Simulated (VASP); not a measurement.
Calculation: PBE GGA, VASP's PBE PAW potentials (set 64) (plane waves; VASP 6.6.1).

The input files of a VASP run:

INCAR:
```
SYSTEM = Ga31P31
PREC = Normal
ENCUT = 400
EDIFF = 1E-5
NELM = 100
ALGO = Fast
LREAL = Auto
LASPH = .TRUE.
ISMEAR = 0
SIGMA = 0.05
GGA = PE
LMAXMIX = 4
LWAVE = .TRUE.
LCHARG = .FALSE.
NELMIN = 4
ISYM = 0
NELECT = 249.0
ISPIN = 2
NUPDOWN = 1
MAGMOM = 62*0.0161
LORBIT = 10
IBRION = 2
ISIF = 2
NSW = 60
EDIFFG = -0.03
```

File KPOINTS:
```
kpoints
0
gamma
 1 1 1
```

### POSCAR
```
Ga31P31
1
   11.0671092084     0.0000000000     0.0000000000
    0.0000000000    11.0671092084     0.0000000000
   -0.0000000000    -0.0000000000    11.0671092084
Ga P
31 31
Direct
  0.5000000000   0.0000000000   0.0000000000
  0.7500000000   0.2500000000   0.0000000000
  0.7500000000   0.0000000000   0.2500000000
  0.0000000000   0.0000000000   0.0000000000
  0.2500000000   0.2500000000   0.0000000000
  0.5000000000   0.5000000000   0.0000000000
  0.7500000000   0.7500000000   0.0000000000
  0.2500000000   0.0000000000   0.2500000000
  0.5000000000   0.2500000000   0.2500000000
  0.7500000000   0.5000000000   0.2500000000
  0.5000000000   0.0000000000   0.5000000000
  0.7500000000   0.2500000000   0.5000000000
  0.7500000000   0.0000000000   0.7500000000
  0.0000000000   0.5000000000   0.0000000000
  0.2500000000   0.7500000000   0.0000000000
  0.0000000000   0.2500000000   0.2500000000
  0.2500000000   0.5000000000   0.2500000000
  0.5000000000   0.7500000000   0.2500000000
  0.0000000000   0.0000000000   0.5000000000
  0.2500000000   0.2500000000   0.5000000000
  0.7500000000   0.7500000000   0.5000000000
  0.2500000000   0.0000000000   0.7500000000
  0.5000000000   0.2500000000   0.7500000000
  0.7500000000   0.5000000000   0.7500000000
  0.0000000000   0.7500000000   0.2500000000
  0.0000000000   0.5000000000   0.5000000000
  0.2500000000   0.7500000000   0.5000000000
  0.0000000000   0.2500000000   0.7500000000
  0.2500000000   0.5000000000   0.7500000000
  0.5000000000   0.7500000000   0.7500000000
  0.0000000000   0.7500000000   0.7500000000
  0.6250000000   0.1250000000   0.1250000000
  0.8750000000   0.3750000000   0.1250000000
  0.8750000000   0.1250000000   0.3750000000
  0.1250000000   0.1250000000   0.1250000000
  0.3750000000   0.3750000000   0.1250000000
  0.6250000000   0.6250000000   0.1250000000
  0.8750000000   0.8750000000   0.1250000000
  0.3750000000   0.1250000000   0.3750000000
  0.8750000000   0.6250000000   0.3750000000
  0.6250000000   0.1250000000   0.6250000000
  0.8750000000   0.3750000000   0.6250000000
  0.8750000000   0.1250000000   0.8750000000
  0.1250000000   0.6250000000   0.1250000000
  0.3750000000   0.8750000000   0.1250000000
  0.1250000000   0.3750000000   0.3750000000
  0.3741960000   0.6265190000   0.3707680000
  0.6250000000   0.8750000000   0.3750000000
  0.1250000000   0.1250000000   0.6250000000
  0.3737260000   0.3763230000   0.6225320000
  0.6236470000   0.6268760000   0.6282370000
  0.8750000000   0.8750000000   0.6250000000
  0.3750000000   0.1250000000   0.8750000000
  0.6250000000   0.3750000000   0.8750000000
  0.8750000000   0.6250000000   0.8750000000
  0.1250000000   0.8750000000   0.3750000000
  0.1250000000   0.6250000000   0.6250000000
  0.3750000000   0.8750000000   0.6250000000
  0.1250000000   0.3750000000   0.8750000000
  0.3750000000   0.6250000000   0.8750000000
  0.6250000000   0.8750000000   0.8750000000
  0.1250000000   0.8750000000   0.8750000000
```

POTCAR, in this order: Ga P (PBE.64 set). Program: vasp_gam.

What VASP printed:

File OSZICAR:
```
...
RMM:   8    -0.270753735948E+03    0.10083E-05   -0.96898E-05   542   0.148E-02
   2 F= -.27075374E+03 E0= -.27073980E+03  d E =-.163377E+00  mag=     1.0000
       N       E                     dE             d eps       ncg     rms          rms(c)
DAV:   1    -0.270779489504E+03   -0.25753E-01   -0.68764E-01   680   0.155E+00    0.549E-01
RMM:   2    -0.270783357896E+03   -0.38684E-02   -0.55385E-02   624   0.504E-01    0.157E-01
RMM:   3    -0.270784029208E+03   -0.67131E-03   -0.10040E-02   646   0.218E-01    0.108E-01
RMM:   4    -0.270783982425E+03    0.46783E-04   -0.17221E-03   656   0.929E-02    0.775E-02
RMM:   5    -0.270783994554E+03   -0.12129E-04   -0.46857E-04   644   0.454E-02    0.480E-02
RMM:   6    -0.270783991251E+03    0.33035E-05   -0.23079E-04   622   0.254E-02    0.370E-02
RMM:   7    -0.270783994925E+03   -0.36741E-05   -0.48472E-05   486   0.132E-02
   3 F= -.27078399E+03 E0= -.27077006E+03  d E =-.193636E+00  mag=     1.0000
       N       E                     dE             d eps       ncg     rms          rms(c)
DAV:   1    -0.270785034234E+03   -0.10430E-02   -0.47960E-02   708   0.412E-01    0.150E-01
RMM:   2    -0.270785311716E+03   -0.27748E-03   -0.40113E-03   624   0.135E-01    0.446E-02
RMM:   3    -0.270785371790E+03   -0.60074E-04   -0.74513E-04   647   0.592E-02    0.327E-02
RMM:   4    -0.270785368838E+03    0.29516E-05   -0.13820E-04   629   0.258E-02    0.252E-02
RMM:   5    -0.270785371310E+03   -0.24717E-05   -0.42245E-05   458   0.131E-02
   4 F= -.27078537E+03 E0= -.27077149E+03  d E =-.195012E+00  mag=     1.0000
       N       E                     dE             d eps       ncg     rms          rms(c)
DAV:   1    -0.270835154536E+03   -0.49786E-01   -0.16936E+00   632   0.219E+00    0.635E-01
RMM:   2    -0.270843379281E+03   -0.82247E-02   -0.10293E-01   624   0.668E-01    0.160E-01
RMM:   3    -0.270845412886E+03   -0.20336E-02   -0.21639E-02   650   0.305E-01    0.184E-01
RMM:   4    -0.270845427523E+03   -0.14637E-04   -0.30567E-03   675   0.127E-01    0.159E-01
RMM:   5    -0.270845265595E+03    0.16193E-03   -0.85078E-04   627   0.597E-02    0.882E-02
RMM:   6    -0.270845258204E+03    0.73917E-05   -0.59172E-04   631   0.384E-02    0.456E-02
RMM:   7    -0.270845271705E+03   -0.13502E-04   -0.12550E-04   604   0.207E-02    0.262E-02
RMM:   8    -0.270845261441E+03    0.10265E-04   -0.82216E-05   507   0.128E-02    0.227E-02
RMM:   9    -0.270845257648E+03    0.37932E-05   -0.43226E-05   452   0.911E-03
   5 F= -.27084526E+03 E0= -.27083143E+03  d E =-.598863E-01  mag=     1.0000
       N       E                     dE             d eps       ncg     rms          rms(c)
DAV:   1    -0.270854846667E+03   -0.95852E-02   -0.65641E+00   656   0.432E+00    0.131E+00
RMM:   2    -0.270887239391E+03   -0.32393E-01   -0.40208E-01   624   0.132E+00    0.317E-01
RMM:   3    -0.270895169912E+03   -0.79305E-02   -0.83918E-02   648   0.603E-01    0.373E-01
RMM:   4    -0.270895256817E+03   -0.86905E-04   -0.11734E-02   674   0.251E-01    0.335E-01
RMM:   5    -0.270894612327E+03    0.64449E-03   -0.33562E-03   627   0.119E-01    0.185E-01
RMM:   6    -0.270894571035E+03    0.41293E-04   -0.21253E-03   635   0.755E-02    0.900E-02
RMM:   7    -0.270894616470E+03   -0.45436E-04   -0.44352E-04   670   0.400E-02    0.511E-02
RMM:   8    -0.270894593729E+03    0.22741E-04   -0.26967E-04   600   0.244E-02    0.385E-02
RMM:   9    -0.270894588766E+03    0.49629E-05   -0.13068E-04   582   0.165E-02    0.261E-02
RMM:  10    -0.270894582953E+03    0.58126E-05   -0.39624E-05   446   0.101E-02
   6 F= -.27089458E+03 E0= -.27088091E+03  d E =-.109212E+00  mag=     1.0000
       N       E                     dE             d eps       ncg     rms          rms(c)
DAV:   1    -0.270929575834E+03   -0.34987E-01   -0.24530E+00   688   0.251E+00    0.671E-01
RMM:   2    -0.270940906519E+03   -0.11331E-01   -0.13855E-01   624   0.740E-01    0.183E-01
RMM:   3    -0.270944136623E+03   -0.32301E-02   -0.31764E-02   665   0.338E-01    0.216E-01
RMM:   4    -0.270944145192E+03   -0.85690E-05   -0.37461E-03   667   0.137E-01    0.191E-01
RMM:   5    -0.270943919912E+03    0.22528E-03   -0.10241E-03   638   0.651E-02    0.133E-01
RMM:   6    -0.270943871971E+03    0.47941E-04   -0.66051E-04   635   0.408E-02    0.651E-02
RMM:   7    -0.270943896682E+03   -0.24711E-04   -0.25746E-04   645   0.259E-02    0.277E-02
RMM:   8    -0.270943883457E+03    0.13225E-04   -0.98547E-05   549   0.153E-02    0.274E-02
RMM:   9    -0.270943877085E+03    0.63716E-05   -0.28009E-05   412   0.863E-03
   7 F= -.27094388E+03 E0= -.27093016E+03  d E =-.492941E-01  mag=     1.0000
       N       E                     dE             d eps       ncg     rms          rms(c)
DAV:   1    -0.270950170956E+03   -0.62875E-02   -0.14884E+00   688   0.195E+00    0.516E-01
RMM:   2    -0.270957107300E+03   -0.69363E-02   -0.84639E-02   624   0.576E-01    0.142E-01
RMM:   3    -0.270959038185E+03   -0.19309E-02   -0.19024E-02   666   0.263E-01    0.161E-01
RMM:   4    -0.270959052717E+03   -0.14533E-04   -0.23770E-03   655   0.107E-01    0.141E-01
RMM:   5    -0.270958922816E+03    0.12990E-03   -0.62405E-04   634   0.519E-02    0.938E-02
RMM:   6    -0.270958902495E+03    0.20321E-04   -0.42354E-04   625   0.331E-02    0.431E-02
RMM:   7    -0.270958910727E+03   -0.82319E-05   -0.10703E-04   569   0.188E-02    0.199E-02
RMM:   8    -0.270958904238E+03    0.64885E-05   -0.49001E-05   457   0.110E-02
   8 F= -.27095890E+03 E0= -.27094518E+03  d E =-.643213E-01  mag=     1.0000
       N       E                     dE             d eps       ncg     rms          rms(c)
DAV:   1    -0.270958898036E+03    0.12690E-04   -0.10216E-01   704   0.510E-01    0.134E-01
RMM:   2    -0.270959371680E+03   -0.47364E-03   -0.59159E-03   624   0.152E-01    0.379E-02
RMM:   3    -0.270959508414E+03   -0.13673E-03   -0.13389E-03   668   0.694E-02    0.426E-02
RMM:   4    -0.270959507440E+03    0.97423E-06   -0.16583E-04   598   0.282E-02    0.364E-02
RMM:   5    -0.270959499871E+03    0.75690E-05   -0.38964E-05   428   0.134E-02
   9 F= -.27095950E+03 E0= -.27094578E+03  d E =-.649169E-01  mag=     1.0000
       N       E                     dE             d eps       ncg     rms          rms(c)
DAV:   1    -0.270963645427E+03   -0.41380E-02   -0.48588E-01   624   0.126E+00    0.396E-01
RMM:   2    -0.270966383341E+03   -0.27379E-02   -0.34063E-02   624   0.402E-01    0.980E-02
RMM:   3    -0.270966914077E+03   -0.53074E-03   -0.62020E-03   638   0.178E-01    0.900E-02
RMM:   4    -0.270966930521E+03   -0.16444E-04   -0.11206E-03   679   0.776E-02    0.741E-02
RMM:   5    -0.270966908813E+03    0.21707E-04   -0.22033E-04   626   0.345E-02    0.461E-02
RMM:   6    -0.270966897112E+03    0.11701E-04   -0.12296E-04   601   0.207E-02    0.308E-02
RMM:   7    -0.270966903121E+03   -0.60090E-05   -0.39322E-05   457   0.116E-02
  10 F= -.27096690E+03 E0= -.27095318E+03  d E =-.740325E-02  mag=     1.0000
       N       E                     dE             d eps       ncg     rms          rms(c)
DAV:   1    -0.270966900761E+03   -0.36490E-05   -0.11705E-03   728   0.630E-02    0.232E-02
RMM:   2    -0.270966906774E+03   -0.60127E-05   -0.10088E-04   624   0.210E-02    0.830E-03
RMM:   3    -0.270966908702E+03   -0.19279E-05   -0.23337E-05   385   0.104E-02    0.654E-03
RMM:   4    -0.270966909065E+03   -0.36249E-06   -0.46587E-06   342   0.485E-03
  11 F= -.27096691E+03 E0= -.27095317E+03  d E =-.740919E-02  mag=     1.0000
       N       E                     dE             d eps       ncg     rms          rms(c)
DAV:   1    -0.270967947050E+03   -0.10383E-02   -0.48924E-02   640   0.412E-01    0.129E-01
RMM:   2    -0.270968225445E+03   -0.27840E-03   -0.33994E-03   624   0.129E-01    0.329E-02
RMM:   3    -0.270968284514E+03   -0.59069E-04   -0.64713E-04   658   0.573E-02    0.300E-02
RMM:   4    -0.270968283742E+03    0.77283E-06   -0.89048E-05   609   0.235E-02
  12 F= -.27096828E+03 E0= -.27095453E+03  d E =-.137468E-02  mag=     1.0000
```

OUTCAR:
```
------------------------ aborting loop because EDIFF is reached ----------------------------------------
  FORCE on cell =-STRESS in cart. coord.  units (eV):
  Direction    XX          YY          ZZ          XY          YZ          ZX
  --------------------------------------------------------------------------------------
  Total        3.2513033      3.6971711      3.0917533     -1.9301751      2.0956552     -2.3799791
  in kB        3.8429566      4.3699608      3.6543727     -2.2814172      2.4770103     -2.8130739
  external PRESSURE =       3.9557634 kB  Pullay stress =       0.0000000 kB
  volume of cell :     1355.51
      direct lattice vectors                 reciprocal lattice vectors
    11.067109208  0.000000000  0.000000000     0.090357832  0.000000000  0.000000000
     0.000000000 11.067109208  0.000000000     0.000000000  0.090357832  0.000000000
     0.000000000  0.000000000 11.067109208     0.000000000  0.000000000  0.090357832
  FREE ENERGIE OF THE ION-ELECTRON SYSTEM (eV)
  ---------------------------------------------------
  free  energy   TOTEN  =      -270.9682837416 eV

  energy  without entropy=     -270.9407755484  energy(sigma->0) =     -270.95452964

 total charge

# of ion       s       p       d       tot
------------------------------------------
    1        1.064   1.210   0.154   2.428
    2        1.052   1.226   0.156   2.433
    3        1.052   1.227   0.156   2.435
    4        1.053   1.216   0.153   2.422
    5        1.061   1.198   0.150   2.409
    6        1.052   1.229   0.156   2.437
    7        1.060   1.197   0.150   2.407
    8        1.061   1.197   0.150   2.408
    9        1.096   1.006   0.110   2.212
   10        1.096   1.006   0.110   2.212
   11        1.052   1.231   0.156   2.439
   12        1.095   1.007   0.110   2.213
   13        1.061   1.198   0.150   2.409
   14        1.064   1.209   0.154   2.427
   15        1.052   1.219   0.155   2.426
   16        1.052   1.225   0.156   2.432
   17        1.056   1.210   0.154   2.420
   18        1.056   1.214   0.154   2.424
   19        1.064   1.211   0.154   2.430
   20        1.056   1.210   0.154   2.421
   21        1.056   1.215   0.155   2.426
   22        1.053   1.221   0.155   2.429
   23        1.056   1.210   0.154   2.420
   24        1.056   1.210   0.154   2.420
   25        1.061   1.198   0.150   2.409
   26        1.052   1.230   0.156   2.438
   27        1.060   1.208   0.153   2.420
   28        1.061   1.198   0.150   2.409
   29        1.061   1.203   0.152   2.416
   30        1.060   1.207   0.152   2.419
   31        1.053   1.220   0.155   2.428
   32        1.021   1.511   0.000   2.532
   33        1.021   1.511   0.000   2.532
   34        1.021   1.512   0.000   2.532
   35        1.017   1.522   0.000   2.538
   36        1.022   1.501   0.000   2.522
   37        1.022   1.500   0.000   2.522
   38        1.017   1.522   0.000   2.538
   39        1.022   1.501   0.000   2.522
   40        1.022   1.501   0.000   2.522
   41        1.022   1.501   0.000   2.522
   42        1.022   1.501   0.000   2.522
   43        1.017   1.522   0.000   2.538
   44        1.020   1.513   0.000   2.533
   45        1.019   1.515   0.000   2.534
   46        1.014   1.521   0.000   2.536
   47        1.055   1.444   0.000   2.499
   48        1.014   1.522   0.000   2.536
   49        1.019   1.516   0.000   2.535
   50        1.058   1.443   0.000   2.501
   51        1.056   1.444   0.000   2.500
   52        1.019   1.516   0.000   2.535
   53        1.019   1.516   0.000   2.535
   54        1.014   1.521   0.000   2.536
   55        1.020   1.514   0.000   2.534
   56        1.032   1.494   0.000   2.526
   57        1.016   1.520   0.000   2.536
   58        1.016   1.521   0.000   2.536
   59        1.032   1.495   0.000   2.526
   60        1.016   1.520   0.000   2.536
   61        1.032   1.494   0.000   2.526
   62        1.015   1.523   0.000   2.538
--------------------------------------------------
tot         64.607  83.623   4.630 152.859

 magnetization (x)

# of ion       s       p       d       tot
------------------------------------------
    1       -0.001   0.004   0.002   0.005
    2       -0.000   0.002   0.001   0.003
    3       -0.000   0.002   0.001   0.002
    4       -0.000  -0.000   0.001   0.000
    5       -0.000  -0.001   0.001  -0.000
    6       -0.000  -0.000   0.000  -0.000
    7       -0.000  -0.001   0.001  -0.000
    8       -0.000  -0.001   0.001  -0.000
    9        0.003   0.003  -0.000   0.006
   10        0.002   0.002  -0.000   0.004
   11       -0.000  -0.000   0.000  -0.000
   12        0.003   0.004  -0.000   0.007
   13       -0.000  -0.001   0.001  -0.000
   14       -0.001   0.005   0.002   0.006
   15       -0.000  -0.001   0.001  -0.000
   16       -0.000   0.002   0.001   0.002
   17       -0.001   0.009   0.004   0.012
   18       -0.001   0.007   0.003   0.010
   19       -0.001   0.004   0.002   0.005
...
```
(Selected blocks of OUTCAR.)

CONTCAR:
```
Ga31P31
   1.00000000000000
    11.0671092083999998    0.0000000000000000    0.0000000000000000
     0.0000000000000000   11.0671092083999998    0.0000000000000000
     0.0000000000000000    0.0000000000000000   11.0671092083999998
  Ga              P
    31    31
Direct
     0.4995970983159995    0.0016297857845580    0.0009917547208083
     0.7490834240426627    0.2506640367537371    0.9986828031467527
     0.7492363079827634    0.9987620286547021    0.2509160970844021
     0.0003508902914149    0.9996342635104485    0.9996370873385105
     0.2516714250959207    0.2501695875480542    0.0011067625627589
     0.4997487355649003    0.5003294953603156    0.9990733664754002
     0.7498366832763287    0.7483735236421249    0.0011254226358123
     0.2516857753775637    0.0012953123668436    0.2503042614724635
     0.5086857567310539    0.2562039506827005    0.2564895658675925
     0.7436186195749882    0.4911400282829850    0.2564626851881109
     0.4997126529461506    0.9993214410679154    0.5001971591449751
     0.7437205364990718    0.2561552882163872    0.4914111872928509
     0.7496047148317817    0.0013263626590355    0.7482820136843794
     0.9987011025007182    0.5001481470429966    0.0010489186987771
     0.2509969835503029    0.7487987291565662    0.9989452144996495
     0.0011543757938624    0.2508932467418488    0.2506890068718490
     0.2536015546289582    0.5041569453157196    0.2545182600747426
     0.4956161900492556    0.7466131612442791    0.2541409776581577
     0.9987606858003280    0.0012177267099667    0.5004491548020032
     0.2540018140795084    0.2547828673688462    0.5053077602674878
     0.7453911564840514    0.7463421216398129    0.5048133165970629
     0.2509740379375758    0.9990704274893841    0.7487774696719364
     0.4946476124460074    0.2550215112237584    0.7455861452578193
     0.7451306683741834    0.5045260092045055    0.7461419376472875
     0.9985929360650528    0.7484619481695530    0.2504401086055842
     0.0007281016085963    0.5004266255163388    0.5002340729103409
     0.2538507234532195    0.7462052158723437    0.4954313250325994
     0.9987259221518209    0.2503525170579372    0.7483431960806094
     0.2542210421972996    0.4946123604251199    0.7456139642800329
     0.5045796193743339    0.7462031955847864    0.7462691019511495
     0.0010478418420774    0.7489667939413824    0.7487569825857300
     0.6256390522419314    0.1268158545864816    0.1268518614731941
     0.8730638831000077    0.3744272923291589    0.1266009898379163
     0.8732730879575691    0.1267754760790209    0.3743604746504732
     0.1254026701607097    0.1253587675793411    0.1252209864672864
     0.3777954255439749    0.3761645551601869    0.1287037619994704
     0.6238415484469276    0.6222285196546982    0.1287103274881290
     0.8747064927416291    0.8746921759963607    0.1253282124625933
     0.3775209369549044    0.1288311403670248    0.3765691130085134
     0.8710508901867601    0.6223713571219085    0.3764728066404808
     0.6234221368900619    0.1288886253189665    0.6223020379125697
     0.8711048544669495    0.3764583279747434    0.6222398759463381
     0.8747101379531238    0.1252991198256661    0.8745152585284273
     0.1248823004393474    0.6249303537171944    0.1253706880566319
     0.3750317823858393    0.8750821794185949    0.1249464368401394
     0.1263902766515017    0.3753641131730715    0.3755931141984862
     0.3819837484599602    0.6184467137887312    0.3818649841213704
     0.6245766430007675    0.8736452124672378    0.3754311746064538
     0.1249737052258399    0.1253182505427665    0.6248805396144850
     0.3833168932496073    0.3836940989440346    0.6163374203917151
     0.6173165448880372    0.6180883148231410    0.6175657833084317
     0.8746748341192592    0.8749990061027018    0.6248635597203714
     0.3750410775558533    0.1253643356997304    0.8745528317372198
     0.6243303510436674    0.3753232146968885    0.8733781629108215
     0.8747854511741902    0.6249336273477125    0.8745797006952362
     0.1241733662172827    0.8758409782833285    0.3752887901223387
     0.1267111583896823    0.6245913368550507    0.6246856343111432
     0.3753063721073098    0.8734807450140323    0.6247006287826186
     0.1241921794582489    0.3752916670100449    0.8757215380125815
     0.3751231282842056    0.6245380929309152    0.8732812823889833
     0.6246523680106614    0.8759172445472474    0.8758458107722685
     0.1253007138264311    0.8747526484090681    0.8745861328856719
```

**OUTCAR**
```
 val. band max:        2.9178004364   @ k =   0.0000   0.0000   0.0000

 cond. band min:       2.9336668059   @ k =   0.0000   0.0000   0.0000


 Fermi energy:         3.0145450625

 spin component 1

 k-point     1 :       0.0000    0.0000    0.0000
  band No.  band energies     occupation
      1      -9.3421      1.00000
      2      -8.4701      1.00000
      3      -8.4693      1.00000
      4      -8.4329      1.00000
      5      -8.4301      1.00000
      6      -8.4146      1.00000
      7      -8.3063      1.00000
      8      -7.7528      1.00000
      9      -7.7515      1.00000
     10      -7.7399      1.00000
     11      -7.7275      1.00000
     12      -7.7272      1.00000
     13      -7.7221      1.00000
     14      -7.7202      1.00000
     15      -7.7143      1.00000
     16      -7.7007      1.00000
     17      -7.6996      1.00000
     18      -7.6856      1.00000
     19      -7.6574      1.00000
     20      -7.4759      1.00000
     21      -7.4654      1.00000
     22      -7.3185      1.00000
     23      -6.8262      1.00000
     24      -6.8085      1.00000
     25      -6.8060      1.00000
     26      -6.7773      1.00000
     27      -6.7262      1.00000
     28      -6.7009      1.00000
     29      -6.7006      1.00000
     30      -6.4930      1.00000
     31      -6.4683      1.00000
     32      -3.7976      1.00000
     33      -3.7644      1.00000
     34      -3.7634      1.00000
     35      -3.6734      1.00000
     36      -3.5967      1.00000
     37      -3.5794      1.00000
     38      -3.5771      1.00000
     39      -3.5517      1.00000
     40      -3.5469      1.00000
     41      -3.5451      1.00000
     42      -3.4665      1.00000
     43      -3.4660      1.00000
     44      -3.3163      1.00000
     45      -2.8454      1.00000
     46      -2.5455      1.00000
     47      -2.5440      1.00000
     48      -2.5224      1.00000
     49      -2.5113      1.00000
...
```

The cell is charged, with a uniform compensating background. The supercell is sampled at Γ alone, which is coarse: total energies, pressure and levels can be off, energies of defects by several tenths of an eV.

The cell is a supercell with a defect, built from GaP (zinc blende): vac_Ga-vac_P, charge -1.
